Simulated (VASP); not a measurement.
# How strain moves the gap of InSe, part 3 of 5

How do the gap and the pressure of InSe answer to a change of volume or shape? All runs use r2SCAN. Left out of this account: 1 further run (fields: a reference on another mesh). The start is a computed cell from the Materials Project.

VASP 6.6.1; r2SCAN; plane waves and PAW (In_d, Se).

Still holding for the runs below: Spin-orbit coupling is off here; with elements this heavy it splits and shifts levels by tenths of an eV or more.

So far, least gap on mesh and path (eV): step 2 (bands, cell as listed) 1.13; step 3 (cell volume +4.0 %) 1.01.

## (4) Bands, volume times 1.08

The cell is expanded evenly, with fractional positions held.

Input file INCAR:

```
SYSTEM = InSe
PREC = Accurate
ENCUT = 400
EDIFF = 1E-06
NELM = 100
ISMEAR = -1
SIGMA = 0.05
LREAL = .FALSE.
ALGO = Normal
METAGGA = R2SCAN
LASPH = .TRUE.
NBANDS = 59
LORBIT = 11
LWAVE = .FALSE.
LCHARG = .FALSE.
KPAR = 8
```

Input file POSCAR:

```
InSe
1.0
    4.1525014663      0.0000000000      0.0000000000
   -2.0762507332      3.5961717591      0.0000000000
    0.0000000000      0.0000000000     18.5211580704
In Se
4 4
Direct
    0.0000000000      0.0000000000      0.5773936800
    0.0000000000      0.0000000000      0.4226063200
    0.3333333300      0.6666666700      0.9226095100
    0.3333333300      0.6666666700      0.0773904900
    0.6666666700      0.3333333300      0.8530000700
    0.6666666700      0.3333333300      0.1469999300
    0.3333333300      0.6666666700      0.6470157200
    0.3333333300      0.6666666700      0.3529842800
```

Input file KPOINTS:

```
Automatic mesh
0
Gamma
7 7 2
0 0 0
```

Input file KPOINTS_OPT:

```
Line mode
12
Line-mode
Reciprocal
  0.00000000   0.00000000   0.00000000 GAMMA
  0.50000000   0.00000000   0.00000000 M

  0.50000000   0.00000000   0.00000000 M
  0.33333333   0.33333333   0.00000000 K

  0.33333333   0.33333333   0.00000000 K
  0.00000000   0.00000000   0.00000000 GAMMA

  0.00000000   0.00000000   0.00000000 GAMMA
  0.00000000   0.00000000   0.50000000 A

  0.00000000   0.00000000   0.50000000 A
  0.50000000   0.00000000   0.50000000 L

  0.50000000   0.00000000   0.50000000 L
  0.33333333   0.33333333   0.50000000 H

  0.33333333   0.33333333   0.50000000 H
  0.00000000   0.00000000   0.50000000 A

  0.50000000   0.00000000   0.50000000 L
  0.50000000   0.00000000   0.00000000 M

  0.33333333   0.33333333   0.00000000 K
  0.33333333   0.33333333   0.50000000 H
```

PAW data sets: In_d and Se (PBE family, release 64).

On the command line:

```
$ mpirun -np 8 vasp_std
```

Log:

```text
[... set-up lines as in an earlier step ...]
 entering main loop
       N       E                     dE             d eps       ncg     rms          rms(c)
DAV:   1     0.565679486657E+03    0.56568E+03   -0.28655E+04  1888   0.116E+03
DAV:   2    -0.612457819738E+02   -0.62693E+03   -0.59435E+03  1896   0.330E+02
DAV:   3    -0.160805665519E+03   -0.99560E+02   -0.96126E+02  2266   0.152E+02
DAV:   4    -0.167356003030E+03   -0.65503E+01   -0.64883E+01  2288   0.397E+01
DAV:   5    -0.167611696749E+03   -0.25569E+00   -0.25554E+00  2688   0.753E+00    0.109E+01
DAV:   6    -0.152599283374E+03    0.15012E+02   -0.59648E+00  2520   0.326E+01    0.627E+00
DAV:   7    -0.152686968041E+03   -0.87685E-01   -0.14953E+00  2240   0.512E+00    0.297E+00
DAV:   8    -0.152719480061E+03   -0.32512E-01   -0.74385E-02  2512   0.194E+00    0.805E-01
DAV:   9    -0.152720016462E+03   -0.53640E-03   -0.20359E-02  2504   0.817E-01    0.514E-01
DAV:  10    -0.152720843449E+03   -0.82699E-03   -0.16103E-03  2640   0.197E-01    0.503E-01
DAV:  11    -0.152721334376E+03   -0.49093E-03   -0.55233E-04  2312   0.112E-01    0.180E-01
DAV:  12    -0.152721181846E+03    0.15253E-03   -0.35513E-04  2248   0.114E-01    0.133E-01
DAV:  13    -0.152721187772E+03   -0.59257E-05   -0.36428E-05  2280   0.249E-02    0.120E-01
DAV:  14    -0.152721188448E+03   -0.67650E-06   -0.28223E-06  1784   0.772E-03
   1 F= -.15272119E+03 E0= -.15272119E+03  d E =-.351350E-05
 Start KPOINTS_OPT (optional k-point list driver)
k-point batch [1-16\108]
       N       E                     dE             ncg
DAV:   1     0.214528896603E+04   -0.16028E+05     1888
DAV:   2    -0.783233602712E+04   -0.99776E+04     1896
DAV:   3    -0.947527090895E+04   -0.16429E+04     2232
DAV:   4    -0.958028663162E+04   -0.10502E+03     2264
DAV:   5    -0.958431005699E+04   -0.40234E+01     2760
DAV:   6    -0.958442828632E+04   -0.11823E+00     3000
DAV:   7    -0.958443212670E+04   -0.38404E-02     2973
DAV:   8    -0.958443224670E+04   -0.12000E-03     2928
DAV:   9    -0.958443225363E+04   -0.69289E-05     2157
DAV:  10    -0.958443225401E+04   -0.38500E-06     1424
[...]
k-point batch [97-108\108]
       N       E                     dE             ncg
DAV:   1     0.913490949134E+04   -0.24509E+05     1416
DAV:   2     0.172050309470E+04   -0.74144E+04     1432
DAV:   3     0.543723185408E+03   -0.11768E+04     1631
DAV:   4     0.472492076797E+03   -0.71231E+02     1848
DAV:   5     0.469612180892E+03   -0.28799E+01     2008
DAV:   6     0.469478171960E+03   -0.13401E+00     2386
DAV:   7     0.469476734170E+03   -0.14378E-02     2208
DAV:   8     0.469476665528E+03   -0.68642E-04     2202
DAV:   9     0.469476661804E+03   -0.37234E-05     1592
DAV:  10     0.469476661537E+03   -0.26767E-06     1128
```

The job ended after 11 min (8 MPI ranks of Intel Xeon Platinum 8488C (Sapphire Rapids), shared host; peak memory 4.1 GiB; 87 min of CPU time).

From OUTCAR (step 4):

```text
  LATTYP: Found a hexagonal cell.
 ALAT       =     4.1525014663
 C/A-ratio  =     4.4602411873

The static configuration has the point symmetry D_3h.

 Found     16 irreducible k-points:

   dimension x,y,z NGX =    28 NGY =   28 NGZ =  126
   dimension x,y,z NGXF=    56 NGYF=   56 NGZF=  252

   ENCUT  =  400.0 eV  29.40 Ry    5.42 a.u.   6.77  6.77 30.20*2*pi/ulx,y,z

   NELECT =      76.0000    total number of electrons

 E-fermi :   2.5806

 k-point     1 :       0.0000    0.0000    0.0000
  band No.  band energies     occupation
    ...
     34       1.1184      2.00000
     35       1.1610      2.00000
     36       1.1610      2.00000
     37       1.3002      2.00000
     38       2.1069      1.99985
     39       3.0168      0.00033
     40       3.7327      0.00000
     41       4.6388      0.00000
     42       4.7064      0.00000
     43       6.8114      0.00000
    ...

 k-point     2 :       0.1429   -0.0000    0.0000
  band No.  band energies     occupation
    ...
     34       0.8890      2.00000
     35       0.9253      2.00000
     36       0.9825      2.00000
     37       1.4980      2.00000
     38       2.0216      1.99997
     39       3.8717      0.00000
     40       4.2603      0.00000
     41       5.3119      0.00000
     42       5.3789      0.00000
     43       6.0971      0.00000
    ...

  Total       -5.6752261     -5.6752261     -4.9531296      0.0000000      0.0000000     -0.0000000
  in kB      -32.8757291    -32.8757291    -28.6927328      0.0000000      0.0000000     -0.0000000
  external PRESSURE =     -31.4813970 kB  Pullay stress =       0.0000000 kB

  energy-cutoff  :      400.00
  volume of cell :      276.58
      direct lattice vectors                 reciprocal lattice vectors
     4.152501466  0.000000000  0.000000000     0.240818699  0.139036741  0.000000000
    -2.076250733  3.596171759  0.000000000     0.000000000  0.278073481  0.000000000
     0.000000000  0.000000000 18.521158070     0.000000000  0.000000000  0.053992304

 POSITION                                       TOTAL-FORCE (eV/Angst)
 -----------------------------------------------------------------------------------
      0.00000      0.00000     10.69400         0.000000      0.000000      0.235183
      0.00000      0.00000      7.82716         0.000000      0.000000     -0.235183
     -0.00000      2.39745     17.08780         0.000000     -0.000000     -0.235041
     -0.00000      2.39745      1.43336         0.000000     -0.000000      0.235041
      2.07625      1.19872     15.79855        -0.000000      0.000000      0.500642
      2.07625      1.19872      2.72261        -0.000000      0.000000     -0.500642
     -0.00000      2.39745     11.98348         0.000000     -0.000000     -0.500765
     -0.00000      2.39745      6.53768         0.000000     -0.000000      0.500765
 -----------------------------------------------------------------------------------
    total drift:                                0.000028     -0.000016      0.000000

  FREE ENERGIE OF THE ION-ELECTRON SYSTEM (eV)
  ---------------------------------------------------
  free  energy   TOTEN  =      -152.7211884483 eV

  energy  without entropy=     -152.7211849348  energy(sigma->0) =     -152.72118669

 total charge
# of ion       s       p       d       tot
------------------------------------------
    1        0.849   0.622   9.875  11.346
    2        0.849   0.622   9.875  11.346
    3        0.849   0.622   9.875  11.346
    4        0.849   0.622   9.875  11.346
    5        1.467   2.349   0.018   3.834
    6        1.467   2.349   0.018   3.834
    7        1.467   2.349   0.018   3.834
    8        1.467   2.349   0.018   3.834
--------------------------------------------------
tot          9.264  11.882  39.572  60.718

[... 3 parts as in an earlier step ...]

[... 6 further parts left out ...]
```

This step gave:

```
free energy (TOTEN)               : -152.7212 eV
Fermi energy                      : 2.581 eV
pressure                          : -3.148 GPa
least gap on mesh and path        : 0.9094 eV
least direct gap on mesh and path : 0.9094 eV
```

The electronic bands at the labelled points (eV, zero at the valence-band top; v1 is the highest filled band, c1 the lowest empty one):

```
          point     v4     v3     v2     v1    c1    c2    c3    c4
              Γ  -0.95  -0.95  -0.81   0.00  0.91  1.63  2.53  2.60
0.45 of the way  -1.40  -1.34  -0.60  -0.28  2.19  2.36  2.77  2.99
              M  -1.82  -1.78  -1.34  -1.22  1.86  2.01  2.05  2.21
0.55 of the way  -1.82  -1.63  -1.32  -1.31  2.42  2.47  2.50  2.52
              K  -1.67  -1.65  -1.47  -1.44  2.42  2.43  2.66  2.69
0.55 of the way  -1.68  -1.66  -0.59  -0.37  2.50  2.51  3.10  3.24
              Γ  -0.95  -0.95  -0.81   0.00  0.91  1.63  2.53  2.60
0.45 of the way  -0.95  -0.95  -0.72  -0.14  1.04  1.56  2.54  2.59
              A  -0.96  -0.96  -0.46  -0.45  1.32  1.33  2.57  2.58
0.55 of the way  -1.48  -1.48  -0.53  -0.53  2.27  2.28  2.62  2.64
              L  -1.81  -1.81  -1.28  -1.25  1.84  1.90  2.15  2.26
0.45 of the way  -1.76  -1.73  -1.29  -1.27  2.26  2.32  2.49  2.55
              H  -1.74  -1.66  -1.47  -1.39  2.37  2.44  2.67  2.73
0.55 of the way  -1.68  -1.68  -0.47  -0.46  2.49  2.50  3.18  3.19
              A  -0.96  -0.96  -0.46  -0.45  1.32  1.33  2.57  2.58
      jump to L  -1.81  -1.81  -1.28  -1.25  1.84  1.90  2.15  2.26
0.55 of the way  -1.84  -1.79  -1.32  -1.23  1.84  1.98  2.08  2.24
              M  -1.82  -1.78  -1.34  -1.22  1.86  2.01  2.05  2.21
      jump to K  -1.67  -1.65  -1.47  -1.44  2.42  2.43  2.66  2.69
0.45 of the way  -1.70  -1.65  -1.47  -1.41  2.40  2.43  2.68  2.69
              H  -1.74  -1.66  -1.47  -1.39  2.37  2.44  2.67  2.73
```

Of the projections kept (In, Se), the largest for each band there; the rest of the weight can lie on other orbitals:

```
point       v4       v3       v2       v1       c1       c2       c3       c4
    Γ  Se 0.87  Se 0.87  Se 0.75  Se 0.77  In 0.50  Se 0.58  In 0.74  In 0.73
    M  Se 0.81  Se 0.80  Se 0.53  Se 0.54  In 0.63  In 0.52  In 0.60  Se 0.51
    K  Se 0.86  Se 0.87  In 0.62  In 0.60  In 0.54  In 0.53  In 0.61  In 0.60
    Γ  Se 0.87  Se 0.87  Se 0.75  Se 0.77  In 0.50  Se 0.58  In 0.74  In 0.73
    A  Se 0.87  Se 0.87  Se 0.74  Se 0.74  Se 0.56  Se 0.56  In 0.73  In 0.73
    L  Se 0.80  Se 0.80  Se 0.54  Se 0.56  In 0.62  In 0.61  In 0.53  In 0.52
```

Force by atom:

```
atom  x (eV/Å)  y (eV/Å)  z (eV/Å)   size
 In1     0.000     0.000     0.235  0.235
 In2     0.000     0.000    -0.235  0.235
 In3     0.000     0.000    -0.235  0.235
 In4     0.000     0.000     0.235  0.235
 Se5     0.000     0.000     0.501  0.501
 Se6     0.000     0.000    -0.501  0.501
 Se7     0.000     0.000    -0.501  0.501
 Se8     0.000     0.000     0.501  0.501
```

The gap is 0.91 eV, direct at Γ. That is -0.22 eV from the cell as listed. The pressure is -3.15 GPa.

## (5) Bands, sheared, principal strains -2.5, -0.2, +2.8 %

The cell is sheared at fixed volume, which lowers its symmetry.

INCAR is that of step 4.

Changes to POSCAR since step 4:

```diff
@@ -2,5 +2,5 @@
 1.0
-    4.1525014663      0.0000000000      0.0000000000
-   -2.0762507332      3.5961717591      0.0000000000
-    0.0000000000      0.0000000000     18.5211580704
+    4.1549990000     -0.0005540000      0.0308560000
+   -2.0779790000      3.4578390000      0.0245530000
+    0.1376250000      0.2059100000     17.8293930000
 In Se
```

KPOINTS is that of step 4.

Input file KPOINTS_OPT:

```
Line mode
12
Line-mode
Reciprocal
  0.50000000  -0.50000000   0.00000000 X
  0.00000000   0.00000000   0.00000000 GAMMA

  0.00000000   0.00000000   0.00000000 GAMMA
  0.00000000   0.00000000   0.50000000 Y

  0.50000000  -0.50000000   0.50000000 L
  0.00000000   0.00000000   0.00000000 GAMMA

  0.00000000   0.00000000   0.00000000 GAMMA
 -0.50000000   0.00000000  -0.50000000 Z

  0.00000000  -0.50000000  -0.50000000 N
  0.00000000   0.00000000   0.00000000 GAMMA

  0.00000000   0.00000000   0.00000000 GAMMA
 -0.50000000   0.00000000   0.00000000 M

  0.00000000  -0.50000000   0.00000000 R
  0.00000000   0.00000000   0.00000000 GAMMA
```

On the command line:

```
$ mpirun -np 8 vasp_std
```

Log:

```text
[... set-up lines as in an earlier step ...]
 entering main loop
       N       E                     dE             d eps       ncg     rms          rms(c)
DAV:   1     0.585394559163E+03    0.58539E+03   -0.28848E+04  5908   0.120E+03
DAV:   2    -0.565017437758E+02   -0.64190E+03   -0.60751E+03  5924   0.342E+02
DAV:   3    -0.160499832441E+03   -0.10400E+03   -0.10049E+03  6923   0.156E+02
DAV:   4    -0.167339875368E+03   -0.68400E+01   -0.67753E+01  7200   0.408E+01
DAV:   5    -0.167610272531E+03   -0.27040E+00   -0.27024E+00  8144   0.785E+00    0.125E+01
DAV:   6    -0.152771076209E+03    0.14839E+02   -0.58555E+00  7872   0.325E+01    0.682E+00
DAV:   7    -0.152836345004E+03   -0.65269E-01   -0.15389E+00  7176   0.520E+00    0.313E+00
DAV:   8    -0.152867647426E+03   -0.31302E-01   -0.80940E-02  7992   0.192E+00    0.864E-01
DAV:   9    -0.152865625933E+03    0.20215E-02   -0.21445E-02  7504   0.856E-01    0.382E-01
DAV:  10    -0.152866559700E+03   -0.93377E-03   -0.27110E-03  7904   0.275E-01    0.352E-01
DAV:  11    -0.152866923526E+03   -0.36383E-03   -0.48814E-04  8072   0.964E-02    0.209E-01
DAV:  12    -0.152866862543E+03    0.60983E-04   -0.25127E-04  6234   0.104E-01    0.135E-01
DAV:  13    -0.152866862476E+03    0.67325E-07   -0.49287E-05  8512   0.304E-02    0.510E-02
DAV:  14    -0.152866862704E+03   -0.22815E-06   -0.24775E-06  5928   0.818E-03
   1 F= -.15286686E+03 E0= -.15286686E+03  d E =-.151733E-05
 Start KPOINTS_OPT (optional k-point list driver)
k-point batch [1-50\84]
       N       E                     dE             ncg
DAV:   1     0.103636565282E+05   -0.25895E+05     5900
DAV:   2    -0.218192462243E+05   -0.32183E+05     5916
DAV:   3    -0.272914972544E+05   -0.54723E+04     6975
DAV:   4    -0.276423887817E+05   -0.35089E+03     7192
DAV:   5    -0.276551088509E+05   -0.12720E+02     8448
DAV:   6    -0.276555849658E+05   -0.47611E+00     9784
DAV:   7    -0.276555967435E+05   -0.11778E-01     9240
DAV:   8    -0.276555970777E+05   -0.33413E-03     9336
DAV:   9    -0.276555970960E+05   -0.18349E-04     6512
DAV:  10    -0.276555970972E+05   -0.11430E-05     4512
DAV:  11    -0.276555970976E+05   -0.46250E-06     4056
k-point batch [51-84\84]
       N       E                     dE             ncg
DAV:   1     0.216107265727E+05   -0.22170E+05     4020
DAV:   2    -0.257024427113E+03   -0.21868E+05     4028
DAV:   3    -0.397020966762E+04   -0.37132E+04     4706
DAV:   4    -0.421129462051E+04   -0.24108E+03     4848
DAV:   5    -0.422009155393E+04   -0.87969E+01     5792
DAV:   6    -0.422041652954E+04   -0.32498E+00     6653
DAV:   7    -0.422042374630E+04   -0.72168E-02     6232
DAV:   8    -0.422042398911E+04   -0.24281E-03     6357
DAV:   9    -0.422042400264E+04   -0.13532E-04     4485
DAV:  10    -0.422042400346E+04   -0.82128E-06     3125
```

The job ended after 12 min (8 MPI ranks; peak memory 6.2 GiB; 1.5 h of CPU time).

Parts of OUTCAR (step 5):

```text
   k-points           NKPTS =     50   k-points in BZ     NKDIM =     50   number of bands    NBANDS=     59

   ENCUT  =  400.0 eV  29.40 Ry    5.42 a.u.   6.78  6.58 29.08*2*pi/ulx,y,z

   NELECT =      76.0000    total number of electrons

 E-fermi :   3.3558

 k-point     1 :       0.0000    0.0000    0.0000
  band No.  band energies     occupation
    ...
     34       1.6965      2.00000
     35       1.7717      2.00000
     36       1.8117      2.00000
     37       1.8765      2.00000
     38       2.8464      1.99992
     39       3.8376      0.00013
     40       4.5836      0.00000
     41       5.4146      0.00000
     42       5.4339      0.00000
     43       7.3135      0.00000
    ...

  Total       -2.7994757      1.1357926      1.1200659      0.0273564     -1.2192912     -0.7467139
  in kB      -17.5142982      7.1058340      7.0074439      0.1711491     -7.6282246     -4.6716500
  external PRESSURE =      -1.1336734 kB  Pullay stress =       0.0000000 kB

 POSITION                                       TOTAL-FORCE (eV/Angst)
 -----------------------------------------------------------------------------------
      0.07946      0.11889     10.29458         0.077052     -0.047992      0.205108
      0.05816      0.08702      7.53481        -0.060279     -0.316570     -0.168159
      0.12665      2.49502     16.47622        -0.061328     -0.320424     -0.168619
      0.01033      2.32098      1.40648         0.078448     -0.048482      0.204747
      2.19473      1.32788     15.23723         0.095124      0.371754     -0.091195
      2.09757      1.18251      2.64967        -0.112435      0.000326      0.054304
      0.08873      2.43827     11.56255        -0.111151     -0.003888      0.054678
      0.04826      2.37772      6.32015         0.094568      0.365275     -0.090865
 -----------------------------------------------------------------------------------
    total drift:                                0.000520      0.000683      0.000491

  FREE ENERGIE OF THE ION-ELECTRON SYSTEM (eV)
  ---------------------------------------------------
  free  energy   TOTEN  =      -152.8668627040 eV

  energy  without entropy=     -152.8668611867  energy(sigma->0) =     -152.86686195

[... 1 part as in an earlier step ...]

[... 14 further parts left out ...]
```

The path and its labels are those of the sheared lattice, so a letter need not mean the same point as in the unstrained cell.

This step gave:

- irreducible k-points: 50
- symmetry operations: 1
- free energy (TOTEN): -152.8669 eV
- Fermi energy: 3.356 eV
- pressure: -0.1134 GPa
- least gap on mesh and path: 0.9912 eV
- least direct gap on mesh and path: 0.9912 eV

Electronic bands along the path, in eV, zero at the valence-band top; v1 is the highest filled band, c1 the lowest empty one:

```
          point     v4     v3     v2     v1    c1    c2    c3    c4
              X  -1.98  -1.93  -1.55  -1.41  1.95  2.09  2.19  2.32
0.45 of the way  -1.68  -1.60  -0.78  -0.54  2.38  2.48  2.65  2.73
              Γ  -1.07  -1.03  -0.97   0.00  0.99  1.74  2.57  2.59
0.55 of the way  -1.07  -1.04  -0.82  -0.22  1.18  1.64  2.57  2.59
              Y  -1.05  -1.05  -0.55  -0.53  1.42  1.44  2.58  2.59
      jump to L  -1.97  -1.96  -1.48  -1.43  1.92  1.97  2.28  2.41
0.55 of the way  -1.54  -1.49  -0.66  -0.38  2.44  2.56  2.78  2.96
              Γ  -1.07  -1.03  -0.97   0.00  0.99  1.74  2.57  2.59
0.45 of the way  -1.53  -1.48  -0.68  -0.36  2.44  2.55  2.80  2.95
              Z  -1.97  -1.96  -1.48  -1.41  1.87  2.00  2.27  2.43
      jump to N  -2.11  -2.06  -1.46  -1.39  1.71  1.81  2.02  2.17
0.55 of the way  -1.72  -1.66  -0.66  -0.34  2.34  2.45  2.66  2.78
              Γ  -1.07  -1.03  -0.97   0.00  0.99  1.74  2.57  2.59
0.45 of the way  -1.55  -1.48  -0.72  -0.35  2.43  2.61  2.72  2.98
              M  -1.99  -1.93  -1.54  -1.40  1.94  2.07  2.21  2.34
      jump to R  -2.16  -1.97  -1.51  -1.39  1.77  1.86  2.00  2.08
0.55 of the way  -1.74  -1.66  -0.69  -0.32  2.33  2.50  2.59  2.79
              Γ  -1.07  -1.03  -0.97   0.00  0.99  1.74  2.57  2.59
```

Of the projections kept (In, Se), the largest for each band there; the rest of the weight can lie on other orbitals:

```
point       v4       v3       v2       v1       c1       c2       c3       c4
    X  Se 0.81  Se 0.79  Se 0.51  Se 0.52  In 0.51  In 0.64  Se 0.52  In 0.61
    Γ  Se 0.86  Se 0.86  Se 0.74  Se 0.77  In 0.53  Se 0.56  In 0.73  In 0.72
    Y  Se 0.86  Se 0.86  Se 0.72  Se 0.72  Se 0.54  Se 0.54  In 0.73  In 0.72
    L  Se 0.79  Se 0.79  Se 0.52  Se 0.54  In 0.59  In 0.55  In 0.60  In 0.56
    Γ  Se 0.86  Se 0.86  Se 0.74  Se 0.77  In 0.53  Se 0.56  In 0.73  In 0.72
    Z  Se 0.79  Se 0.79  Se 0.51  Se 0.55  In 0.58  In 0.55  In 0.59  In 0.56
```

Force by atom:

```
atom  x (eV/Å)  y (eV/Å)  z (eV/Å)   size
 In1     0.077    -0.048     0.205  0.224
 In2    -0.060    -0.317    -0.168  0.363
 In3    -0.061    -0.320    -0.169  0.367
 In4     0.078    -0.048     0.205  0.225
 Se5     0.095     0.372    -0.091  0.394
 Se6    -0.112     0.000     0.054  0.125
 Se7    -0.111    -0.004     0.055  0.124
 Se8     0.095     0.365    -0.091  0.388
```

The gap is 0.99 eV, direct at Γ. That is -0.14 eV from the cell as listed. The pressure is -0.11 GPa, and the symmetry operations fall from 12 to 1.

[end of part 3 of 5]

[Lines on the potential files, build, host, timing and source positions are cut from VASP's logs without a mark.]

[Logs are printed without paths, hosts, clocks, repeated set-up lines and the standing remarks that a program may print on its own settings, such as how far it seeks lower states.]

[Hosts, paths, dates, database ids (printed as entryN), source tags and the programs' standing remarks are cut or masked in the printed files.]

[A measured line is paired with the nearest computed mode of its activity, which favours agreement.]

[In band tables of VASP the shares of atoms and orbitals are scaled to a sum of 1 inside the atoms' spheres.]
